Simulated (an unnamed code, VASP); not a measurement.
# Cross-check of Si13Ge22O70 (glassy 63GeO2-37SiO2 (mol %)) between VASP and the unnamed code, part 2 of 2

Wanted: the spread between two codes on one cell, functional and k mesh. Of the first pair: The structure shown is the start of the unnamed-code relaxation below; VASP solves that cell, so the two are compared at the walk's first step.

VASP 6.6.1 and the unnamed code.

So far. Step 3 (VASP: single point, PBE, start cell, pair 1): The run ends at a pressure of 3.91 GPa, with forces up to 2.5 eV/Å.

## 4. Differences

Known differences besides the potentials themselves: fixed occupations in the unnamed code, narrow Gaussian smearing in VASP; the cutoff is 420 eV in the unnamed code and 520 eV in VASP (PREC = Accurate, projectors in real space). Total energies have different zeros and are not compared.

Forces on 9 of the 105 atoms, those with the largest forces and the largest differences (eV/Å; atoms numbered as in POSCAR):

```csv
atom,"unnamed code x, y, z","VASP x, y, z"
Ge4,"-1.730, -1.143, 0.356","-1.719, -1.130, 0.367"
Ge19,"1.218, -0.013, -1.754","1.179, 0.014, -1.768"
Si28,"-0.772, -0.664, -1.861","-0.763, -0.648, -1.854"
Si29,"-2.011, -1.099, 1.102","-1.982, -1.080, 1.099"
Si30,"0.157, 2.260, -1.079","0.129, 2.241, -1.071"
Si35,"0.935, 1.917, 1.379","0.904, 1.852, 1.342"
O43,"0.053, -1.483, 0.689","0.020, -1.489, 0.817"
O47,"0.232, -0.336, -0.762","0.341, -0.404, -0.714"
O86,"0.103, 0.368, -2.410","-0.020, 0.337, -2.452"
```

The forces differ by 38 meV/Å r.m.s., which is 4.8 % of the r.m.s. force of 0.800 eV/Å (both taken over all components).

## 5. The unnamed code: relaxation, PBE

This run makes the geometry at which the two programs are then compared. The cell compared in this pair holds 1608.38 Å³, against 1726.45 Å³ for the pair before.

The structure compared here is the end of the unnamed-code relaxation.

This is the run of step 2 again, met here at its other cell.

## 6. VASP: single point, PBE, relaxed cell, pair 2

The same cell, functional and mesh now go to VASP, with its own data sets.

Input file INCAR:

```
SYSTEM = Si13Ge22O70
PREC = Accurate
ENCUT = 600
EDIFF = 1E-06
NELM = 120
ISMEAR = 0
SIGMA = 0.01
LREAL = Auto
ALGO = Normal
GGA = PE
NBANDS = 464
LORBIT = 11
LWAVE = .FALSE.
LCHARG = .FALSE.
ISIF = 2
LASPH = .TRUE.
GGA_COMPAT = .FALSE.
EFERMI = MIDGAP
NCORE = 2
```

Input file POSCAR:

```
Si13Ge22O70
1.0
   11.9183630000     -0.0334440000     -0.0906970000
   -0.0334440000     11.8094710000     -0.2256880000
   -0.0906970000     -0.2256880000     11.4323780000
Ge Si O
22 13 70
Direct
    0.5649100000      0.2953000000      0.4245000000
    0.0580900000      0.6243300000      0.2455600000
    0.7427400000      0.7780900000      0.7827400000
    0.6903300000      0.1358400000      0.2334000000
    0.7455200000      0.3916100000      0.6156300000
    0.1591000000      0.7858900000      0.6302600000
    0.9153900000      0.6140800000      0.6312200000
    0.0847800000      0.8480400000      0.8934500000
    0.8220400000      0.6707900000      0.3579800000
    0.2321100000      0.2097600000      0.7304400000
    0.4363100000      0.7541300000      0.9929200000
    0.6349400000      0.3763700000      0.8582300000
    0.2461100000      0.3783700000      0.9550600000
    0.8526400000      0.4149300000      0.0293000000
    0.8589900000      0.1525800000      0.6078600000
    0.4400900000      0.9256800000      0.3371800000
    0.0595200000      0.5854900000      0.9737900000
    0.3290100000      0.5857500000      0.6089500000
    0.0435500000      0.2196200000      0.0372000000
    0.1049800000      0.4375300000      0.6483800000
    0.5806900000      0.1401800000      0.9679500000
    0.1828900000      0.8485500000      0.3672100000
    0.9197100000      0.2014300000      0.3530700000
    0.3423300000      0.4489200000      0.3663600000
    0.4143500000      0.5261800000      0.1264300000
    0.1361600000      0.9920900000      0.1368300000
    0.5217900000      0.6081900000      0.7889000000
    0.6927900000      0.8791900000      0.3015100000
    0.6931800000      0.7754100000      0.0440400000
    0.6724900000      0.5468500000      0.1697900000
[... 69 atom lines left out ...]
    0.0457700000      0.0981200000      0.1257100000
    0.4211600000      0.6780100000      0.8586500000
    0.7235600000      0.1004200000      0.6242300000
    0.1228000000      0.6328300000      0.1081500000
    0.3646000000      0.4467600000      0.0171700000
    0.5694400000      0.8182100000      0.0024700000
```

Input file KPOINTS:

```
Automatic mesh
0
Gamma
1 1 1
0 0 0
```

Potentials, in the order of the species: Ge_d, Si and O (PBE family, release 64).

Launch:

```bash
mpirun -np 8 vasp_gam
```

Numbers of over 12 decimals in the logs are rounded to 6 here.

Log:

```text
[... set-up lines as in an earlier step ...]
 entering main loop
       N       E                     dE             d eps       ncg     rms          rms(c)
DAV:   1     0.268996660965E+05    0.26900E+05   -0.27885E+05  1256   0.415E+03
DAV:   2     0.600330932135E+04   -0.20896E+05   -0.19684E+05   960   0.127E+03
DAV:   3     0.517826755620E+02   -0.59515E+04   -0.56344E+04  1024   0.405E+02
DAV:   4    -0.784390512030E+03   -0.83617E+03   -0.82051E+03  1072   0.174E+02
[...]
DAV:  17    -0.723608696166E+03    0.69641E-06   -0.12547E-04  1288   0.365E-02    0.108E-02
DAV:  18    -0.723608696781E+03   -0.61493E-06   -0.33039E-05  1224   0.189E-02    0.756E-03
DAV:  19    -0.723608696368E+03    0.41301E-06   -0.37188E-06   808   0.158E-02
   1 F= -.72360870E+03 E0= -.72360870E+03  d E =0.000000E+00
```

Parts of OUTCAR (step 6):

```text
  FREE ENERGIE OF THE ION-ELECTRON SYSTEM (eV)
  ---------------------------------------------------
  free  energy   TOTEN  =      -723.6086963683 eV

  energy  without entropy=     -723.6086963683  energy(sigma->0) =     -723.60869637
```

The run ends at a pressure of -0.34 GPa, with forces up to 0.11 eV/Å.

## 7. Differences

What differs besides the data sets and the points named for the pairs above, as far as they apply: the cutoff is 420 eV in the unnamed code and 600 eV in VASP (PREC = Accurate, projectors in real space). Total energies have different zeros and are not compared.

Both answers:

```csv
quantity,unnamed code,VASP,difference
pressure (GPa),-0.01,-0.34,+0.34
gap on the k mesh (eV),2.580,2.558,+0.021
```

Forces on 8 of the 105 atoms, those with the largest forces and the largest differences (eV/Å; atoms numbered as in POSCAR):

```csv
atom,"unnamed code x, y, z","VASP x, y, z"
Si35,"0.010, -0.007, -0.010","-0.018, -0.084, -0.050"
O43,"0.008, 0.004, -0.001","-0.016, -0.015, 0.088"
O44,"0.001, 0.001, -0.002","0.071, 0.055, 0.020"
O47,"0.011, -0.003, -0.001","0.080, -0.076, 0.024"
O56,"-0.004, -0.005, -0.002","-0.071, 0.046, -0.046"
O86,"0.005, 0.007, -0.002","-0.078, -0.020, -0.040"
O89,"-0.002, -0.004, 0.003","-0.003, 0.017, 0.095"
O93,"0.000, 0.001, 0.011","0.014, 0.001, 0.105"
```

The forces differ by 31 meV/Å r.m.s., where the r.m.s. force is 0.005 eV/Å in the unnamed code and 0.031 eV/Å in VASP: the atoms lie near their places of rest in the unnamed code, so a percentage would say little (all taken over all components). A gap on the mesh is an upper bound, since the band edges may lie between its points.

## 8. Outcome

| Quantity | Value |
| --- | --- |
| r.m.s. force difference (single point, PBE, start cell, pair 1) | 4.8 % of the r.m.s. force |
| r.m.s. force difference (single point, PBE, relaxed cell, pair 2) | 31 meV/Å |

**Reading.** The r.m.s. force difference is 31 meV/Å (single point, PBE, relaxed cell, pair 2), beyond the 12 meV/Å picked in this series as the mark of a large difference. What causes the difference of the single point, PBE, start cell, pair 1 pair stays open here. What causes the difference of the single point, PBE, relaxed cell, pair 2 pair stays open here. How closely two codes agree says nothing of how well the functional describes the real material.

[Lines on the potential files, build, host, timing and source positions are cut from VASP's logs without a mark.]

[Logs are printed without paths, hosts, clocks, repeated set-up lines and the standing remarks that a program may print on its own settings, such as how far it seeks lower states.]

[Hosts, paths, dates, database ids (printed as entryN), source tags and the programs' standing remarks are cut or masked in the printed files.]

[VASP runs that did not converge can be left out without a line of their own.]
